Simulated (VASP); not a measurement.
All values below come from PBEsol GGA, VASP's PBE PAW potentials (set 64) (plane waves; VASP).

The input files of a VASP run:

**POSCAR**
```
GaP
3.8282790
  0.0000000000   0.7071067704   0.7071067704
  0.7071067704   0.0000000000   0.7071067704
  0.7071067704   0.7071067704   0.0000000000
Ga P
1 1
Cartesian
  0.0000000000   0.0000000000   0.0000000000
  0.3535533852   0.3535533852   0.3535533852
```

### KPOINTS
```
K-points
0
gamma
 4 4 4
```

**INCAR**
```
! general
SYSTEM  = GaP
PREC    = Accurate
ENCUT   = 300
LREAL   = .FALSE.   ! projection in real space or not
LASPH   = .TRUE.   ! aspherical one-centre terms

! electronic loop
EDIFF   = 1E-6
NELM    = 100
ALGO    = Normal   ! blocked Davidson
LMAXMIX = 4   ! l cut-off of mixed one-centre charges

! smearing
ISMEAR  = 0   ! Gaussian
SIGMA   = 0.02   ! width (eV)

! functional
GGA     = PS   ! PBEsol

! ions
ISIF    = 2

! output
LWAVE   = .FALSE.
LCHARG  = .FALSE.
```

POTCAR, in this order: Ga_d P (PBE.64 set). Program: vasp_std.

What VASP printed:

**OSZICAR**
```
       N       E                     dE             d eps       ncg     rms          rms(c)
DAV:   1     0.627021402600E+02    0.62702E+02   -0.72599E+03   216   0.157E+03
DAV:   2    -0.568973713702E+01   -0.68392E+02   -0.66056E+02   228   0.259E+02
DAV:   3    -0.100253250139E+02   -0.43356E+01   -0.43233E+01   253   0.623E+01
DAV:   4    -0.100890293611E+02   -0.63704E-01   -0.63678E-01   254   0.832E+00
DAV:   5    -0.100901893430E+02   -0.11600E-02   -0.11599E-02   241   0.826E-01    0.431E+00
DAV:   6    -0.981576454145E+01    0.27442E+00   -0.47732E-01   327   0.142E+01    0.278E+00
DAV:   7    -0.977058714291E+01    0.45177E-01   -0.11764E-01   259   0.278E+00    0.105E+00
DAV:   8    -0.976778958266E+01    0.27976E-02   -0.15506E-02   251   0.170E+00    0.186E-01
DAV:   9    -0.976801305973E+01   -0.22348E-03   -0.11510E-03   267   0.546E-01    0.617E-02
DAV:  10    -0.976804745718E+01   -0.34397E-04   -0.75936E-05   277   0.994E-02    0.248E-02
DAV:  11    -0.976808351801E+01   -0.36061E-04   -0.36906E-05   213   0.672E-02    0.426E-03
DAV:  12    -0.976808332638E+01    0.19163E-06   -0.19647E-06   228   0.196E-02
   1 F= -.97680833E+01 E0= -.97680833E+01  d E =-.132219E-21
```

**OUTCAR**
```
------------------------ aborting loop because EDIFF is reached ----------------------------------------
  FORCE on cell =-STRESS in cart. coord.  units (eV):
  Direction    XX          YY          ZZ          XY          YZ          ZX
  --------------------------------------------------------------------------------------
  Total        0.3507889      0.3507889      0.3507889     -0.0000000      0.0000000     -0.0000000
  in kB       14.1664403     14.1664403     14.1664403     -0.0000000      0.0000000     -0.0000000
  external PRESSURE =      14.1664403 kB  Pullay stress =       0.0000000 kB
  volume of cell :       39.67
      direct lattice vectors                 reciprocal lattice vectors
     0.000000000  2.707002000  2.707002000    -0.184706180  0.184706180  0.184706180
     2.707002000  0.000000000  2.707002000     0.184706180 -0.184706180  0.184706180
     2.707002000  2.707002000  0.000000000     0.184706180  0.184706180 -0.184706180
  FREE ENERGIE OF THE ION-ELECTRON SYSTEM (eV)
  ---------------------------------------------------
  free  energy   TOTEN  =        -9.7680833264 eV

  energy  without entropy=       -9.7680833264  energy(sigma->0) =       -9.76808333
```
(Selected blocks of OUTCAR.)

At this cut-off the stress carries a Pulay error, which pulls relaxed volumes low.

The structure comes from a computed database's GaP entry; how it stands against other phases isn't given here. The cell was not relaxed at this level. The k-mesh is coarse (spacing up to 0.50 per Å, 2π included), so the numbers may not be converged in it. The run is one of a series of settings (KPOINTS 4×4×4 Γ-centred mesh against the base run), some of them coarse on purpose.
